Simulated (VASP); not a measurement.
```yaml
crystal:
  lattice:
    - [1.80045, -3.11848, 0.00000]
    - [1.80045, 3.11848, 0.00000]
    - [0.00000, 0.00000, 5.54419]
  atoms:
    - { symbol: Y, position: [0.33333, 0.66667, 0.25000] }
    - { symbol: Y, position: [0.66667, 0.33333, 0.75000] }
```

All values below come from PBEsol GGA, VASP's PBE PAW potentials (set 64) (plane waves; VASP). Run with 480 eV cut-off, 18×18×8 Γ-centred mesh, first-order Methfessel-Paxton smearing of 0.10 eV, potentials Y_sv.

Each row applies one change to this cell, which was relaxed at other settings and keeps the small stress of the first row; at a fixed cut-off the stress holds a Pulay part, so it need not integrate to ΔE exactly. Stress is in GPa, positive when the cell is compressed.

| change | ΔE (meV/atom) | σxx | σyy | σzz | largest shear component, with its sign (GPa) | largest force (eV/Å) |
|---|---|---|---|---|---|---|
| none | 0.0 | -0.05 | -0.05 | 0.36 | 0.00 | 0.000 |
| uniaxial strain of +0.5 % along z | -0.2 | -0.15 | -0.15 | -0.09 | 0.00 | 0.000 |
| uniaxial strain of -0.5 % along z | 0.6 | 0.06 | 0.06 | 0.81 | 0.00 | 0.000 |
| uniaxial strain of +1.0 % along z | 0.1 | -0.25 | -0.25 | -0.53 | 0.00 | 0.000 |
| uniaxial strain of -1.0 % along z | 1.7 | 0.17 | 0.17 | 1.28 | 0.00 | 0.000 |
| uniaxial strain of +1.5 % along z | 0.8 | -0.36 | -0.36 | -0.95 | 0.00 | 0.000 |
| uniaxial strain of -1.5 % along z | 3.2 | 0.29 | 0.29 | 1.76 | 0.00 | 0.000 |
| uniaxial strain of +2.0 % along z | 1.9 | -0.46 | -0.46 | -1.36 | 0.00 | 0.000 |
| uniaxial strain of -2.0 % along z | 5.2 | 0.40 | 0.40 | 2.24 | 0.00 | 0.000 |
| uniaxial strain of +2.5 % along z | 3.4 | -0.56 | -0.56 | -1.75 | 0.00 | 0.000 |
| uniaxial strain of -2.5 % along z | 7.7 | 0.52 | 0.52 | 2.72 | 0.00 | 0.000 |
| uniaxial strain of +3.0 % along z | 5.3 | -0.66 | -0.66 | -2.13 | 0.00 | 0.000 |
| uniaxial strain of -3.0 % along z | 10.6 | 0.65 | 0.65 | 3.22 | 0.00 | 0.000 |

Failed runs are left out, and for metals the shear rows, which the mesh's noise covers.

The compound is Y in the hcp structure.
